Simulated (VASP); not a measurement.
# ZnSb2 (R-3m) in VASP: a series of runs

ZnSb2 is run at these levels: r2SCAN; tasks: single point, relaxation of cell and atoms.

Everything below comes from runs of VASP 6.6.1. Logs are shortened: lines on timing, memory, paths and dates and some standing lists are left out, and cuts for length are marked.

### 1 The cell of the first run

The structure is trigonal, space group R-3m (No. 166). The conventional cell has a = 4.026 Å, b = 4.026 Å, c = 16.092 Å, α = 90.00°, β = 90.00°, γ = 120.00°. Zn (site symmetry -3m) has 8 Sb at 2.88 to 3.67 Å within 3.8 Å. Sb (site symmetry 3m) has 4 Zn at 2.88 to 3.67 Å and 3 Sb at 3.05 Å within 3.8 Å.

### 2 Single point, r2SCAN

Input file POSCAR:

```
ZnSb2
1.0
    2.0132232076      1.1623349608      5.3638707372
   -2.0132232076      1.1623349608      5.3638707372
    0.0000000000     -2.3246699217      5.3638707372
Zn Sb
1 2
Direct
    0.0000000000      0.0000000000      0.0000000000
    0.7722180300      0.7722180300      0.7722180300
    0.2277819700      0.2277819700      0.2277819700
```

Input file INCAR.step1:

```
ALGO = Normal
EDIFF = 1E-4
ENCUT = 520
GGA = PE
ISMEAR = 0
LASPH = T
LCHARG = F
LREAL = F
LWAVE = T
NBANDS = 18
NELM = 100
PREC = Accurate
SIGMA = 0.1
```

Input file INCAR.step2:

```
ALGO = Normal
EDIFF = 1E-6
ENCUT = 520
ISIF = 2
ISMEAR = 0
ISTART = 1
LASPH = T
LCHARG = F
LMIXTAU = T
LREAL = F
LWAVE = F
METAGGA = R2SCAN
NBANDS = 18
NELM = 100
PREC = Accurate
SIGMA = 0.1
```

Input file KPOINTS:

```
k-points
0
Gamma
  6 6 6
```

Potentials or basis: VASP PAW PBE potentials, release 64 (Zn, Sb).

Launch:

```sh
> cat potpaw_PBE.64/Zn/POTCAR potpaw_PBE.64/Sb/POTCAR > POTCAR
> cp INCAR.step1 INCAR
> mpirun -np 1 vasp_std > vasp.out
> cp INCAR.step2 INCAR
> mpirun -np 1 vasp_std > vasp.out
```

OUTCAR:

```text
EDIFF = 1E-6
   ENCUT = 520
   ISIF = 2
   ISMEAR = 0
   ISTART = 1
   LASPH = T
   LREAL = F
   METAGGA = R2SCAN
   NELM = 100
   PREC = Accurate

 ion  position               nearest neighbor table
   1  0.000  0.000  0.000-   2 2.88   3 2.88   2 2.88   2 2.88   3 2.88   3 2.88
   2  0.772  0.772  0.772-   1 2.88   1 2.88   1 2.88   3 3.05   3 3.05   3 3.05
   3  0.228  0.228  0.228-   1 2.88   1 2.88   1 2.88   2 3.05   2 3.05   2 3.05

  LATTYP: Found a trigonal (rhomboedric) cell.
 ALAT       =     5.8459558269
 COS(alpha) =     0.7628064948

  Lattice vectors:

 A1 = (   2.0132232076,   1.1623349608,   5.3638707372)
 A2 = (  -2.0132232076,   1.1623349608,   5.3638707372)
 A3 = (   0.0000000000,  -2.3246699217,   5.3638707372)

Analysis of symmetry for initial positions (statically):
=====================================================================
 Subroutine PRICEL returns:
 Original cell was already a primitive cell.

 Routine SETGRP: Setting up the symmetry group for a
 trigonal (rhombohedral) supercell.

 Subroutine GETGRP returns: Found 12 space group operations
 (whereof 12 operations were pure point group operations)
 out of a pool of 12 trial point group operations.

The static configuration has the point symmetry D_3d.

Analysis of symmetry for dynamics (positions and initial velocities):
=====================================================================
 Subroutine PRICEL returns:
 Original cell was already a primitive cell.

 Routine SETGRP: Setting up the symmetry group for a
 trigonal (rhombohedral) supercell.

 Subroutine GETGRP returns: Found 12 space group operations
 (whereof 12 operations were pure point group operations)
 out of a pool of 12 trial point group operations.

The dynamic configuration has the point symmetry D_3d.

 Subroutine INISYM returns: Found 12 space group operations
 (whereof 12 operations are pure point group operations),
 and found     1 'primitive' translations

----------------------------------------------------------------------------------------

                                     Primitive cell

  volume of cell :      75.3100

  direct lattice vectors                    reciprocal lattice vectors
     2.013223208  1.162334961  5.363870737     0.248357956  0.143389533  0.062144177
    -2.013223208  1.162334961  5.363870737    -0.248357956  0.143389533  0.062144177
     0.000000000 -2.324669922  5.363870737     0.000000000 -0.286779065  0.062144177

  length of vectors
     5.845955827  5.845955827  5.845955827     0.293435054  0.293435054  0.293435054

  position of ions in fractional coordinates (direct lattice)
     0.000000000  0.000000000  0.000000000
     0.772218030  0.772218030  0.772218030
     0.227781970  0.227781970  0.227781970

  ion indices of the primitive-cell ions
   primitive index   ion index
                 1           1
                 2           2
                 3           3

----------------------------------------------------------------------------------------

 KPOINTS: k-points

Automatic generation of k-mesh.
 Grid dimensions read from file:
 generate k-points for:    6    6    6

 Generating k-lattice:

  Cartesian coordinates                     Fractional coordinates (reciprocal lattice)
     0.041392993  0.023898255  0.010357363     0.166666667 -0.000000000 -0.000000000
    -0.041392993  0.023898255  0.010357363    -0.000000000  0.166666667 -0.000000000
     0.000000000 -0.047796511  0.010357363     0.000000000  0.000000000  0.166666667

  Length of vectors
     0.048905842  0.048905842  0.048905842

  Shift w.r.t. Gamma in fractional coordinates (k-lattice)
     0.000000000  0.000000000  0.000000000

 Subroutine IBZKPT returns following result:
 ===========================================

 Found     32 irreducible k-points:

 Following reciprocal coordinates:
            Coordinates               Weight
  0.000000  0.000000  0.000000      1.000000
  0.166667 -0.000000 -0.000000      6.000000
  0.333333 -0.000000 -0.000000      6.000000
[... 42 lines left out ...]
  free energy    TOTEN  =       -59.70948970 eV

  energy without entropy =      -59.69798867  energy(sigma->0) =      -59.70373918

 E-fermi :   6.1495     XC(G=0): -10.5680

 val. band max:        6.1429698793   @ k =   0.3333   0.3333   0.1667
 cond. band min:       6.1713776193   @ k =  -0.3333   0.5000   0.1667
 fundamental gap:      0.0284077399
 Fermi energy:         6.1495044879

 k-point     1 :       0.0000    0.0000    0.0000
  band No.  band energies     occupation
      1      -6.5724      2.00000
      2      -1.8243      2.00000
      3      -1.4671      2.00000
      4      -1.4486      2.00000
      5      -1.4486      2.00000
      6      -1.3141      2.00000
[... 10 lines left out ...]
     17      12.1590      0.00000
     18      13.7638      0.00000

 k-point     2 :       0.1667   -0.0000   -0.0000
  band No.  band energies     occupation
      1      -6.2328      2.00000
      2      -2.1446      2.00000
      3      -1.4402      2.00000
      4      -1.4342      2.00000
      5      -1.3337      2.00000
      6      -1.3084      2.00000
[... 10 lines left out ...]
     17      13.2894      0.00000
     18      14.2657      0.00000

 k-point     3 :       0.3333   -0.0000   -0.0000
  band No.  band energies     occupation
      1      -5.2766      2.00000
      2      -2.5356      2.00000
      3      -1.4386      2.00000
      4      -1.3997      2.00000
      5      -1.3421      2.00000
      6      -1.2816      2.00000
[... 10 lines left out ...]
     17      14.7888      0.00000
     18      15.6432      0.00000

 k-point     4 :       0.5000    0.0000   -0.0000
  band No.  band energies     occupation
      1      -4.3199      2.00000
      2      -3.1002      2.00000
      3      -1.4530      2.00000
      4      -1.4438      2.00000
      5      -1.3864      2.00000
      6      -1.2619      2.00000
[... 375 lines left out ...]
      4      -1.3677      2.00000
      5      -1.3198      2.00000
      6      -1.2617      2.00000
[... 10 lines left out ...]
     17      14.0073      0.00000
     18      14.7514      0.00000

 k-point    23 :       0.5000    0.5000    0.1667
  band No.  band energies     occupation
      1      -4.9031      2.00000
      2      -3.0192      2.00000
      3      -1.4133      2.00000
      4      -1.3873      2.00000
      5      -1.3390      2.00000
      6      -1.2825      2.00000
[... 10 lines left out ...]
     17      12.3687      0.00000
     18      13.8576      0.00000

 k-point    24 :      -0.3333    0.5000    0.1667
  band No.  band energies     occupation
      1      -4.1925      2.00000
      2      -2.9603      2.00000
      3      -1.4107      2.00000
      4      -1.3822      2.00000
      5      -1.3324      2.00000
      6      -1.2933      2.00000
[... 10 lines left out ...]
     17      13.3399      0.00000
     18      14.7153      0.00000

 [... further k-points ...]

------------------------ aborting loop because EDIFF is reached ----------------------------------------

  FORCE on cell =-STRESS in cart. coord.  units (eV):
  Direction    XX          YY          ZZ          XY          YZ          ZX
  --------------------------------------------------------------------------------------
  -------------------------------------------------------------------------------------
  Total        0.0514200      0.0514200     -0.0018317      0.0000000      0.0000000      0.0000000
  in kB        1.0939315      1.0939315     -0.0389683      0.0000000      0.0000000      0.0000000
  external PRESSURE =       0.7162982 kB  Pullay stress =       0.0000000 kB

 VOLUME and BASIS-vectors are now :
 -----------------------------------------------------------------------------
  energy-cutoff  :      520.00
  volume of cell :       75.31
      direct lattice vectors                 reciprocal lattice vectors
     2.013223208  1.162334961  5.363870737     0.248357956  0.143389533  0.062144177
    -2.013223208  1.162334961  5.363870737    -0.248357956  0.143389533  0.062144177
     0.000000000 -2.324669922  5.363870737     0.000000000 -0.286779065  0.062144177

 POSITION                                       TOTAL-FORCE (eV/Angst)
 -----------------------------------------------------------------------------------
      0.00000      0.00000      0.00000        -0.000000      0.000000      0.000000
      0.00000     -0.00000     12.42623         0.000000      0.000000     -0.019191
      0.00000     -0.00000      3.66538         0.000000     -0.000000      0.019191
 -----------------------------------------------------------------------------------
    total drift:                               -0.000000     -0.000000     -0.000000

  FREE ENERGIE OF THE ION-ELECTRON SYSTEM (eV)
  ---------------------------------------------------
  free  energy   TOTEN  =       -59.7094897038 eV

  energy  without entropy=      -59.6979886652  energy(sigma->0) =      -59.70373918
```

It took 4.1 min on 1 thread of Intel Xeon Platinum 8259CL at 2.50GHz (Skylake/Cascade Lake), shared host; peak memory 0.37 GiB.

What came out:

- Free energy: -59.7095 eV
- Pressure: 0.1 GPa
- Largest force: 0.019 eV/Å
- Band gap on the k mesh: zero (bands 11 and 12 overlap by 2.86 eV)

Forces on the atoms (eV/Å):
```
Zn   0.000  0.000  0.000
Sb   0.000  0.000 -0.019
Sb   0.000  0.000  0.019
```

Stress tensor (GPa, compression positive):
```
0.11 0.00 0.00
0.00 0.11 0.00
0.00 0.00 0.00
```

Caveat: the PAW data sets were made with another functional, which shifts forces and pressure a little; spin-orbit coupling is left out, which moves the levels of the heavy elements.

### 3 Single point, r2SCAN

This run uses another cell than the first one, of 25.57 Å³/atom.

Input file POSCAR:

```
ZnSb2
1.0
    1.9427032625      1.1216202515      5.8674608212
   -1.9427032625      1.1216202515      5.8674608212
    0.0000000000     -2.2432405031      5.8674608212
Zn Sb
1 2
Direct
    0.0000000000      0.0000000000      0.0000000000
    0.7500000000      0.7500000000      0.7500000000
    0.2500000000      0.2500000000      0.2500000000
```

Input file INCAR.step1:

```
SYSTEM = ZnSb2
PREC = Accurate
ENCUT = 520
ISMEAR = 0
SIGMA = 0.1
LREAL = .False.
LASPH = .True.
NELM = 80
NBANDS = 18
GGA = PE
ALGO = Normal
EDIFF = 1E-4
LWAVE = .True.
LCHARG = .False.
```

Input file INCAR.step2:

```
SYSTEM = ZnSb2
PREC = Accurate
ENCUT = 520
EDIFF = 1E-7
ISMEAR = 0
SIGMA = 0.1
LREAL = .False.
LASPH = .True.
NELM = 80
ALGO = Normal
ISIF = 2
LWAVE = .False.
LCHARG = .False.
METAGGA = R2SCAN
LMIXTAU = .True.
NBANDS = 18
ISTART = 1
```

Input file KPOINTS:

```
regular mesh
0
Gamma
  6 6 6
  0 0 0
```

Potentials or basis: VASP PAW PBE potentials, release 64 (Zn, Sb).

Launch:

```sh
> cat potpaw_PBE.64/Zn/POTCAR potpaw_PBE.64/Sb/POTCAR > POTCAR
> cp INCAR.step1 INCAR
> mpirun -np 1 vasp_std > vasp.out
> cp INCAR.step2 INCAR
> mpirun -np 1 vasp_std > vasp.out
```

It took 5.6 min on 1 thread of Intel Xeon Platinum 8259CL at 2.50GHz (Skylake/Cascade Lake), shared host; peak memory 0.38 GiB.

Results (log left out):

```yaml
Free_energy: -59.2973 eV
Pressure: 1.5 GPa
Largest_force: 0.742 eV/Å
Band_gap_on_the_k_mesh: zero (bands 11 and 12 overlap by 2.63 eV)
```

Forces on the atoms (eV/Å):
```
Zn   0.000  0.000  0.000
Sb   0.000  0.000  0.742
Sb   0.000  0.000 -0.742
```

Stress tensor (GPa, compression positive):
```
 2.55  0.00  0.00
 0.00  2.55  0.00
 0.00  0.00 -0.60
```

Levels at points of the mesh, in eV from the Fermi level:
```
           k point  band 9  band 10  band 11  band 12  band 13  band 14
(0.00, 0.00, 0.00)    1.42     1.42     1.58     1.58     3.07     4.94
(0.50, 0.00, 0.00)   -3.79    -1.65    -1.18    -0.77     0.67     2.90
(0.50, 0.50, 0.00)   -4.70    -1.71    -0.52     1.50     2.03     2.49
(0.50, 0.50, 0.50)   -1.13     1.05     1.05     1.87     1.87     5.39
```

Caveat: the PAW data sets were made with another functional, which shifts forces and pressure a little; spin-orbit coupling is left out, which moves the levels of the heavy elements.

### 4 Relaxation of cell and atoms, r2SCAN

This run uses another cell than the first one, of 25.57 Å³/atom.

POSCAR is that of step 3.

Input file INCAR.step1:

```
ALGO     = Normal         # electronic algorithm
EDIFF    = 1E-4           # SCF threshold, eV
ENCUT    = 600            # plane-wave cutoff, eV
GGA      = PE             # functional
ISMEAR   = 0              # smearing method
LASPH    = T              # aspherical terms in the spheres
LCHARG   = F              # write CHGCAR
LREAL    = F              # projectors in reciprocal space
LWAVE    = T              # write WAVECAR
NELM     = 80             # most SCF steps
PREC     = Accurate       # precision mode
SIGMA    = 0.1            # smearing width, eV
```

Input file INCAR.step2:

```
ALGO     = Normal         # electronic algorithm
EDIFF    = 1E-7           # SCF threshold, eV
EDIFFG   = -0.04          # ionic threshold
ENCUT    = 600            # plane-wave cutoff, eV
IBRION   = 2              # ionic algorithm
ISIF     = 3              # what is computed and relaxed
ISMEAR   = 0              # smearing method
ISTART   = 1            
LASPH    = T              # aspherical terms in the spheres
LCHARG   = F              # write CHGCAR
LMIXTAU  = T            
LREAL    = F              # projectors in reciprocal space
LWAVE    = F              # write WAVECAR
METAGGA  = R2SCAN         # meta-GGA
NELM     = 80             # most SCF steps
NSW      = 90             # ionic steps
PREC     = Accurate       # precision mode
SIGMA    = 0.1            # smearing width, eV
```

Input file KPOINTS:

```
k-points
0
Gamma
  6 6 6
```

Launch:

```sh
> cat potpaw_PBE.64/Zn/POTCAR potpaw_PBE.64/Sb/POTCAR > POTCAR
> cp INCAR.step1 INCAR
> mpirun -np 1 vasp_std > vasp.out
> cp INCAR.step2 INCAR
> mpirun -np 1 vasp_std > vasp.out
```

Run time: 65 min. Hardware: 1 thread of Intel Xeon Platinum 8259CL at 2.50GHz (Skylake/Cascade Lake), shared host; peak memory 0.43 GiB.

It converged, with:

```
Free energy                           : -59.7447 eV
Relaxed volume                        : 25.22 Å³/atom
Relaxed cell                          : a = 5.531 Å, b = 5.531 Å, c = 5.531 Å, α = 44.53°, β = 44.53°, γ = 44.53°
Space group after relaxing (to 0.1 Å) : R-3m (No. 166)
Energy gained by relaxing             : 148.8 meV/atom
Ionic steps                           : 12
Pressure after relaxing               : 0.1 GPa
Largest force after relaxing          : 0.030 eV/Å
Band gap on the k mesh                : zero (bands 11 and 12 overlap by 2.58 eV)
```

Forces in eV/Å, atoms in the order of the input:
```
Zn   0.000  0.000  0.000
Sb   0.000  0.000 -0.030
Sb   0.000  0.000  0.030
```

Stress tensor (GPa, compression positive):
```
 0.18  0.00  0.00
 0.00  0.18  0.00
 0.00  0.00 -0.21
```

Step by step:
| step | energy change (eV) | largest force (eV/Å) | pressure (GPa) | volume (Å³) |
| --- | --- | --- | --- | --- |
| 1 | 0.0000 | 0.7418 | 1.49 | 76.71 |
| 2 | -0.0639 | 0.4198 | -1.41 | 79.37 |
| 3 | -0.0705 | 0.2769 | -2.67 | 80.82 |
| 4 | -0.1216 | 0.2741 | -2.55 | 79.94 |
| 5 | -0.2788 | 0.3525 | -1.42 | 77.19 |
| 6 | -0.3065 | 0.8120 | 5.43 | 71.05 |
| 7 | -0.3603 | 0.3900 | -0.13 | 75.45 |
| 8 | -0.4301 | 0.0601 | 1.97 | 73.31 |
| 9 | -0.4072 | 0.5230 | 1.13 | 75.19 |
| 10 | -0.4373 | 0.1110 | 1.60 | 73.91 |
| 11 | -0.4455 | 0.0081 | -0.43 | 76.24 |
| 12 | -0.4465 | 0.0304 | 0.05 | 75.65 |

Final structure:
```xyz
3
Lattice="2.0955 1.2099 4.9732 -2.0955 1.2099 4.9732 0.0000 -2.4197 4.9732" Properties=species:S:1:pos:R:3 pbc="T T T"
Zn    0.0000    0.0000    0.0000
Sb    0.0000    0.0000   11.4101
Sb    0.0000    0.0000    3.5095
```

Levels at points of the mesh, in eV from the Fermi level:
```tsv
k point	band 9	band 10	band 11	band 12	band 13	band 14
(0.00, 0.00, 0.00)	-0.55	-0.55	1.15	1.15	1.43	3.38
(0.50, 0.00, 0.00)	-3.89	-1.36	-1.11	-1.06	-1.01	3.11
(0.50, 0.50, 0.00)	-4.92	-3.01	0.61	1.72	2.52	2.76
(0.50, 0.50, 0.50)	-0.90	-0.90	-0.04	1.02	1.02	5.05
```

Caveat: the PAW data sets were made with another functional, which shifts forces and pressure a little; spin-orbit coupling is left out, which moves the levels of the heavy elements.

### 5 Single point, r2SCAN

Input file POSCAR:

```
ZnSb2
1.0
    2.0697010785      1.1949424748      5.0654690396
   -2.0697010785      1.1949424748      5.0654690396
    0.0000000000     -2.3898849496      5.0654690395
Zn Sb
1 2
Direct
    0.0000000000      0.0000000000      0.0000000000
    0.7662364079      0.7662364079      0.7662364079
    0.2337635921      0.2337635921      0.2337635921
```

Input file INCAR.step1:

```
PREC = Accurate
ENCUT = 520
ISMEAR = 0
SIGMA = 0.1
LREAL = False
LASPH = True
NELM = 80
NBANDS = 18
GGA = PE
ALGO = Normal
EDIFF = 1E-4
LWAVE = True
LCHARG = False
```

Input file INCAR.step2:

```
PREC = Accurate
ENCUT = 520
EDIFF = 1E-7
ISMEAR = 0
SIGMA = 0.1
LREAL = False
LASPH = True
NELM = 80
ALGO = Normal
ISIF = 2
LWAVE = False
LCHARG = True
METAGGA = R2SCAN
LMIXTAU = True
LELF = True
LVHAR = True
NBANDS = 18
ISTART = 1
```

Input file KPOINTS:

```
Automatic mesh
0
Gamma
  12 12 12
```

Launch:

```sh
> cat potpaw_PBE.64/Zn/POTCAR potpaw_PBE.64/Sb/POTCAR > POTCAR
> cp INCAR.step1 INCAR
> mpirun -np 1 vasp_std > vasp.out
> cp INCAR.step2 INCAR
> mpirun -np 1 vasp_std > vasp.out
```

Wall time 22 min (1 thread of Intel Xeon Platinum 8259CL at 2.50GHz (Skylake/Cascade Lake), shared host); peak memory 0.46 GiB.

The run converged. Its results:

```yaml
Free_energy: -59.7827 eV
Pressure: 0.1 GPa
Largest_force: 0.005 eV/Å
Band_gap_on_the_k_mesh: zero (bands 11 and 12 overlap by 2.93 eV)
```

Forces in eV/Å, atoms in the order of the input:
```
Zn   0.000  0.000  0.000
Sb   0.000  0.000 -0.005
Sb   0.000  0.000  0.005
```

Levels at points of the mesh, in eV from the Fermi level:
```
           k point  band 7  band 8  band 9  band 10  band 11  band 12  band 13  band 14  band 15  band 16
(0.00, 0.00, 0.00)   -7.60   -4.89   -0.37    -0.37     1.35     1.35     1.63     3.72     4.21     4.21
(0.50, 0.00, 0.00)   -7.46   -4.01   -3.99    -1.33    -1.15    -1.01    -0.77     3.18     3.41     9.22
(0.50, 0.50, 0.00)   -6.90   -6.39   -4.89    -2.84     0.72     1.51     2.57     2.72     5.40     5.91
(0.50, 0.50, 0.50)   -7.61   -0.74   -0.71    -0.71    -0.21     1.27     1.27     5.15     5.36     5.52
```

Caveat: the PAW data sets were made with another functional, which shifts forces and pressure a little; spin-orbit coupling is left out, which moves the levels of the heavy elements.

### 6 The runs side by side

```tsv
task	cell	k mesh	cutoff (eV)	gap on the mesh (eV)	pressure (GPa)	largest force (eV/Å)
single point	a = 5.846 Å, angles 40.3°, 3 atoms, atomic positions A	6 × 6 × 6	520	none	0.1	0.02
single point	a = 6.282 Å, angles 36.0°, 3 atoms, atomic positions B	6 × 6 × 6	520	none	1.5	0.74
relaxation of cell and atoms	relaxed from a = 6.282 Å, angles 36.0°, 3 atoms, atomic positions B	6 × 6 × 6	600	none	0.1	0.03
single point	a = 5.601 Å, angles 43.4°, 3 atoms, atomic positions C	12 × 12 × 12	520	none	0.1	-
```

Alike in all rows: level r2SCAN; potentials or basis VASP PAW PBE potentials, release 64 (Zn, Sb); no spin polarisation; smearing gaussian 0.1 eV.

Caveats: the PAW data sets were made with another functional, which shifts forces and pressure a little; spin-orbit coupling is left out, which moves the levels of the heavy elements.

Total energies depend on the potentials used, so only differences within one code and one set of settings carry meaning.

The gap in the log of VASP goes by the Fermi energy; the results here count the filled bands.